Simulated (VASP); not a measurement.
# Fe2B with PBEsol + D3(BJ): from relaxation to properties

Wanted: the relaxed cell of Fe2B and its properties. The steps: magnetic order: ferromagnetic, magnetic order: antiferromagnetic within the cell, magnetic order: antiferromagnetic, q = (0, 0, 1/2), magnetic order: antiferromagnetic, q = (1/2, 1/2, 1/2), magnetic order: antiferromagnetic, q = (1/2, 0, 0), the orders side by side, full relaxation (PBEsol + D3(BJ)), second relaxation, single point with fields (PBEsol + D3(BJ)), bands along the symmetry lines (PBEsol + D3(BJ)), density of states (PBEsol + D3(BJ)) and field gradients at the nuclei (PBEsol + D3(BJ)). The start is a cell from a database of measured crystal structures.

Program: VASP 6.6.1. Level of theory: PBEsol with D3(BJ), spin-polarised from a ferromagnetic start; plane waves and PAW (Fe, B), in the first sound run; inputs show where later runs differ. Results are calculated unless marked as measured.

### Step 1. Starting point

The structure is tetragonal, space group I4/mcm (No. 140). The conventional cell has a = 5.109 Å, b = 5.109 Å, c = 4.249 Å, α = 90.00°, β = 90.00°, γ = 90.00°. Nearest to Fe lie 4 B at 2.18 Å and 1 Fe at 2.40 Å. Nearest to B lie 2 B at 2.12 Å and 8 Fe at 2.18 Å. Farther neighbours are not listed.

Structure file:

```cif
data_structure
_symmetry_space_group_name_H-M 'I4/mcm'
_symmetry_Int_Tables_number 140
_cell_length_a 5.1090
_cell_length_b 5.1090
_cell_length_c 4.2490
_cell_angle_alpha 90.000
_cell_angle_beta 90.000
_cell_angle_gamma 90.000
_cell_volume 110.91
loop_
_atom_site_label
_atom_site_type_symbol
_atom_site_symmetry_multiplicity
_atom_site_Wyckoff_symbol
_atom_site_fract_x
_atom_site_fract_y
_atom_site_fract_z
_atom_site_occupancy
Fe1 Fe 8 h 0.16610 0.66610 0.00000 1
B1 B 4 a 0.00000 0.00000 0.25000 1
```

### Step 2. Magnetic order: ferromagnetic

The properties of a magnet depend on its order, so a few collinear patterns are compared first on the cell as listed, beginning with all moments parallel. PBEsol restores the gradient expansion of exchange and is tuned for the cells of solids. A dispersion term adds the long-range attraction that semilocal functionals lack. D3 with Becke-Johnson damping keeps a finite attraction at short range.

File INCAR:

```
SYSTEM = Fe2B
PREC = Accurate
ENCUT = 420
EDIFF = 1E-06
NELM = 100
ISMEAR = 1
SIGMA = 0.2
LREAL = .FALSE.
ALGO = Normal
GGA = PS
IVDW = 12
NBANDS = 35
ISPIN = 2
MAGMOM = 3 3 3 3 0 0
LASPH = .TRUE.
LMAXMIX = 4
LORBIT = 11
LWAVE = .FALSE.
LCHARG = .FALSE.
KPAR = 8
ISIF = 2
```

File POSCAR:

```
Fe2B
1.0
   -2.5545000000      2.5545000000      2.1245000000
    2.5545000000     -2.5545000000      2.1245000000
    2.5545000000      2.5545000000     -2.1245000000
Fe B
4 2
Direct
    0.6661000000      0.1661000000      0.8322000000
    0.1661000000      0.3339000000      0.5000000000
    0.3339000000      0.8339000000      0.1678000000
    0.8339000000      0.6661000000      0.5000000000
    0.2500000000      0.2500000000      0.0000000000
    0.7500000000      0.7500000000      0.0000000000
```

File KPOINTS:

```
Automatic mesh
0
Gamma
7 7 7
0 0 0
```

PAW data sets: Fe and B (PBE family, release 64).

Started as:

```sh
$ mpirun -np 8 vasp_std
```

Log:

```text
[banner, memory and clock lines left out]
running    8 mpi-ranks, on    1 nodes
 distrk:  each k-point on    1 cores,    8 groups
 distr:  one band on    1 cores,    1 groups

 POSCAR found type information on POSCAR FeB
 POSCAR found :  2 types and       6 ions
|                                                                             |
|           W    W    AA    RRRRR   N    N  II  N    N   GGGG   !!!           |
|           W    W   A  A   R    R  NN   N  II  NN   N  G    G  !!!           |
|           W    W  A    A  R    R  N N  N  II  N N  N  G       !!!           |
|           W WW W  AAAAAA  RRRRR   N  N N  II  N  N N  G  GGG   !            |
|           WW  WW  A    A  R   R   N   NN  II  N   NN  G    G                |
|           W    W  A    A  R    R  N    N  II  N    N   GGGG   !!!           |
|                                                                             |
|     For optimal performance we recommend to set                             |
|       NCORE = 2 up to number-of-cores-per-socket                            |
|     NCORE specifies how many cores store one orbital (NPAR=cpu/NCORE).      |
|     This setting can greatly improve the performance of VASP for DFT.       |
|     The default, NCORE=1 might be grossly inefficient on modern             |
|     multi-core architectures or massively parallel machines. Do your        |
|     Unfortunately you need to use the default for GW and RPA                |
|     calculations (for HF NCORE is supported but not extensively tested      |
|     yet).                                                                   |
|                                                                             |

|                                                                             |
|               ----> ADVICE to this user running VASP <----                  |
|                                                                             |
|     You enforced a specific xc type in the INCAR file but a different       |
|     [... a line on the potential file left out ...]
|     I HOPE YOU KNOW WHAT YOU ARE DOING!                                     |
|                                                                             |

 LDA part: xc-table for (Slater+PW92), standard interpolation
 POSCAR, INCAR and KPOINTS ok, starting setup
 FFT: planning ... GRIDC
 FFT: planning ... GRID_SOFT
 FFT: planning ... GRID
 WAVECAR not read
 entering main loop
       N       E                     dE             d eps       ncg     rms          rms(c)
DAV:   1     0.243707619353E+03    0.24371E+03   -0.13550E+04  5600   0.115E+03
DAV:   2    -0.420922651981E+02   -0.28580E+03   -0.26268E+03  5615   0.282E+02
DAV:   3    -0.607014835346E+02   -0.18609E+02   -0.17133E+02  6236   0.908E+01
DAV:   4    -0.611333906911E+02   -0.43191E+00   -0.42757E+00  6868   0.143E+01
DAV:   5    -0.611384150302E+02   -0.50243E-02   -0.50217E-02  6498   0.133E+00    0.335E+01
DAV:   6    -0.561727928691E+02    0.49656E+01   -0.49878E+01  7156   0.108E+02    0.206E+01
DAV:   7    -0.519478224126E+02    0.42250E+01   -0.14951E+01  6569   0.559E+01    0.912E+00
DAV:   8    -0.518983935492E+02    0.49429E-01   -0.66792E-01  6243   0.523E+00    0.314E+00
DAV:   9    -0.518327941615E+02    0.65599E-01   -0.59521E-02  7439   0.328E+00    0.116E+00
DAV:  10    -0.518248296412E+02    0.79645E-02   -0.88439E-03  7277   0.736E-01    0.347E-01
DAV:  11    -0.518242629695E+02    0.56667E-03   -0.18844E-03  6354   0.415E-01    0.108E-01
DAV:  12    -0.518242588769E+02    0.40926E-05   -0.72071E-05  7198   0.704E-02    0.376E-02
DAV:  13    -0.518242636337E+02   -0.47568E-05   -0.11135E-05  7054   0.284E-02    0.153E-02
DAV:  14    -0.518242644742E+02   -0.84050E-06   -0.18156E-06  4377   0.147E-02
   1 F= -.53585846E+02 E0= -.53587180E+02  d E =0.400128E-02  mag=     7.5113
```

The job ended after 10 s (8 MPI ranks of Intel Xeon 6975P-C (Granite Rapids), shared host; peak memory 1.9 GiB; 76 s of CPU time).

Lines that name or quote the potential files are left out of all logs, and their timing lines are given in words.

Parts of OUTCAR (step 2):

```text
ion  position               nearest neighbor table
   1  0.666  0.166  0.832-   5 2.18   6 2.18   5 2.18   6 2.18   3 2.40   3 2.45   3 2.45   2 2.69
                             4 2.69   4 2.69   2 2.69   4 2.72   2 2.72   2 2.72   4 2.72
   2  0.166  0.334  0.500-   6 2.18   5 2.18   5 2.18   6 2.18   4 2.40   4 2.45   4 2.45   3 2.69
                             1 2.69   3 2.69   1 2.69   3 2.72   1 2.72   1 2.72   3 2.72
   3  0.334  0.834  0.168-   5 2.18   6 2.18   5 2.18   6 2.18   1 2.40   1 2.45   1 2.45   2 2.69
                             4 2.69   4 2.69   2 2.69   4 2.72   2 2.72   2 2.72   4 2.72
   4  0.834  0.666  0.500-   5 2.18   6 2.18   6 2.18   5 2.18   2 2.40   2 2.45   2 2.45   1 2.69
                             1 2.69   3 2.69   3 2.69   3 2.72   1 2.72   1 2.72   3 2.72
   5  0.250  0.250  0.000-   6 2.12   6 2.12   1 2.18   2 2.18   3 2.18   4 2.18   2 2.18   4 2.18
                             1 2.18   3 2.18
   6  0.750  0.750  0.000-   5 2.12   5 2.12   1 2.18   3 2.18   4 2.18   3 2.18   4 2.18   1 2.18
                             2 2.18   2 2.18

  LATTYP: Found a body centered tetragonal cell.
 ALAT       =     5.1090000000
 C/A-ratio  =     0.8316696027

 Subroutine GETGRP returns: Found 16 space group operations
 (whereof  8 operations were pure point group operations)

The static configuration has the point symmetry C_4h.
 The point group associated with its full space group is D_4h.

 Found     40 irreducible k-points:

   k-points           NKPTS =     40   k-points in BZ     NKDIM =     40   number of bands    NBANDS=     35

   dimension x,y,z NGX =    28 NGY =   28 NGZ =   28
   dimension x,y,z NGXF=    56 NGYF=   56 NGZF=   56

   ENCUT  =  420.0 eV  30.87 Ry    5.56 a.u.   7.00  7.00  7.00*2*pi/ulx,y,z

   NELECT =      38.0000    total number of electrons

 k-points in reciprocal lattice and weights: Automatic mesh
   0.00000000  0.00000000  0.00000000       0.003
   0.14285714  0.00000000  0.00000000       0.023
   0.28571429  0.00000000  0.00000000       0.023
   0.42857143  0.00000000  0.00000000       0.023
   0.14285714  0.14285714  0.00000000       0.023
   0.28571429  0.14285714 -0.00000000       0.047
   0.42857143  0.14285714  0.00000000       0.047
  -0.42857143  0.14285714  0.00000000       0.047
  -0.28571429  0.14285714  0.00000000       0.047
[...]
-0.42857143  0.42857143  0.42857143       0.012
  -0.42857143 -0.42857143  0.42857143       0.006

 average (electrostatic) potential at core
       1 -42.3578       2 -42.3578       3 -42.3578       4 -42.3578       5 -26.0877
       6 -26.0877

 E-fermi :   6.8206

 spin component 1
 k-point     1 :       0.0000    0.0000    0.0000
  band No.  band energies     occupation
    ...
     17       4.9948      1.00000
     18       5.2531      1.00000
     19       5.7907      1.00000
     20       5.7907      1.00000
     21       6.2290      1.00012
     22       7.2131     -0.00901
     23       8.3052     -0.00000
     24       8.3052     -0.00000
     25       9.8046     -0.00000
     26       9.8046     -0.00000
    ...

 k-point     2 :       0.1429    0.0000    0.0000
  band No.  band energies     occupation
    ...
     17       5.0844      1.00000
     18       5.4342      1.00000
     19       5.7625      1.00000
     20       5.7997      1.00000
     21       6.1155      1.00000
     22       7.0480     -0.03412
     23       7.8152     -0.00000
     24       7.9529     -0.00000
     25       9.3027     -0.00000
     26       9.8255     -0.00000
    ...

 k-point     3 :       0.2857    0.0000    0.0000
  band No.  band energies     occupation
    ...
     18       5.5988      1.00000
     19       5.7179      1.00000
     20       5.8449      1.00000
     21       5.9081      1.00000
     22       6.4500      1.01247
     23       7.1159     -0.02870
     24       7.9358     -0.00000
     25       8.1320     -0.00000
     26       9.5943     -0.00000
     27      11.6096      0.00000
    ...

 k-point     4 :       0.4286    0.0000    0.0000
  band No.  band energies     occupation
    ...
     20       5.8900      1.00000
     21       5.8975      1.00000
     22       6.0956      1.00000
     23       6.6033      1.03195
     24       6.7831      0.65556
     25       8.5322     -0.00000
     26       9.1126     -0.00000
     27      12.3457      0.00000
     28      12.7076      0.00000
     29      12.8992      0.00000
    ...

 k-point     5 :       0.1429    0.1429    0.0000
  band No.  band energies     occupation
    ...
     18       5.6121      1.00000
     19       5.6792      1.00000
     20       5.7817      1.00000
     21       5.8527      1.00000
     22       6.7773      0.67882
     23       6.8931      0.21440
     24       7.9291     -0.00000
     25       8.5084     -0.00000
     26       9.8699     -0.00000
     27      11.3193      0.00000
    ...

 k-point     6 :       0.2857    0.1429   -0.0000
  band No.  band energies     occupation
    ...
     19       5.7102      1.00000
     20       5.8088      1.00000
     21       6.0498      1.00000
     22       6.2565      1.00025
     23       6.5434      1.03226
     24       7.1870     -0.01324
     25       8.2163     -0.00000
     26       9.8377     -0.00000
     27      11.7327      0.00000
     28      12.5217      0.00000
    ...

 Edisp (eV)   -1.76158

  Total      -7.35852    -7.35852    -6.56154     0.00000     0.00000     0.00000
  in kB    -212.60465  -212.60465  -189.57784     0.00000     0.00000     0.00000
  external pressure =     -204.93 kB  Pullay stress =        0.00 kB

  energy-cutoff  :      420.00
  volume of cell :       55.45
      direct lattice vectors                 reciprocal lattice vectors
    -2.554500000  2.554500000  2.124500000     0.000000000  0.195733020  0.235349494
     2.554500000 -2.554500000  2.124500000     0.195733020  0.000000000  0.235349494
     2.554500000  2.554500000 -2.124500000     0.195733020  0.195733020  0.000000000

 POSITION                                       TOTAL-FORCE (eV/Angst)
 -----------------------------------------------------------------------------------
      0.84860      3.40310      0.00000         0.054844      0.054844      0.000000
      1.70590      0.84860      0.00000        -0.054844      0.054844      0.000000
      1.70590     -0.84860      2.12450        -0.054844     -0.054844     -0.000000
      0.84860      1.70590      2.12450         0.054844     -0.054844      0.000000
      0.00000      0.00000      1.06225         0.000000     -0.000000      0.000000
      0.00000      0.00000      3.18675        -0.000000      0.000000      0.000000
 -----------------------------------------------------------------------------------
    total drift:                                0.000000      0.000000      0.000000

  FREE ENERGIE OF THE ION-ELECTRON SYSTEM (eV)
  ---------------------------------------------------
  free  energy   TOTEN  =       -53.5858459802 eV

  energy  without entropy=      -53.5898472619  energy(sigma->0) =      -53.58717974

 total charge
# of ion       s       p       d       tot
------------------------------------------
    1        0.463   0.639   6.327   7.429
    2        0.463   0.639   6.327   7.429
    3        0.463   0.639   6.327   7.429
    4        0.463   0.639   6.327   7.429
    5        0.673   1.111   0.000   1.784
    6        0.673   1.111   0.000   1.784
--------------------------------------------------
tot          3.197   4.779  25.308  33.285

 magnetization (x)
# of ion       s       p       d       tot
------------------------------------------
    1       -0.003  -0.027   1.969   1.938
    2       -0.003  -0.027   1.969   1.938
    3       -0.003  -0.027   1.969   1.938
    4       -0.003  -0.027   1.969   1.938
    5       -0.024  -0.095   0.000  -0.119
    6       -0.024  -0.095   0.000  -0.119
--------------------------------------------------
tot         -0.063  -0.298   7.875   7.514

[... 6 further parts left out ...]
```

The PAW data sets were made with PBE, which is usual practice but a small mismatch for other functionals. At this level the cell is under a tension of 20.5 GPa, so at these settings it is away from equilibrium. Dispersion corrections of this kind ignore metallic screening and tend to overbind metals.

Numbers from this step:

```yaml
electronic_steps: 14
electrons: 38
bands: 35
irreducible_k_points: 40
symmetry_operations: 16
free_energy_toten: -53.5858 eV
energy_at_zero_smearing: -53.5872 eV
fermi_energy: 6.821 eV
pressure: -20.49 GPa
moment_of_the_cell_from_the_last_line_of_the_log: 7.511 μB
metallic: yes
```

Spin moment in the PAW sphere by atom:

```tsv
atom	spin moment in the PAW sphere (μB)
Fe1	1.94
Fe2	1.94
Fe3	1.94
Fe4	1.94
B5	-0.12
B6	-0.12
```

Force by atom:

```tsv
atom	x (eV/Å)	y (eV/Å)	z (eV/Å)	size
Fe1	0.0548	0.0548	0.0000	0.0776
Fe2	-0.0548	0.0548	0.0000	0.0776
Fe3	-0.0548	-0.0548	0.0000	0.0776
Fe4	0.0548	-0.0548	0.0000	0.0776
B5	0.0000	0.0000	0.0000	0.0000
B6	0.0000	0.0000	0.0000	0.0000
```

The run ends ferromagnetic with a largest moment of 1.94 μB, and the mesh shows no gap.

[end of part 1 of 7]

[Lines on the potential files, build, host, timing and source positions are cut from VASP's logs without a mark.]

[Logs are printed without paths, hosts, clocks, repeated set-up lines and the standing remarks that a program may print on its own settings, such as how far it seeks lower states.]

[Hosts, paths, dates, database ids (printed as entryN), source tags and the programs' standing remarks are cut or masked in the printed files.]

[A measured line is paired with the nearest computed mode of its activity, which favours agreement.]

[In band tables of VASP the shares of atoms and orbitals are scaled to a sum of 1 inside the atoms' spheres.]
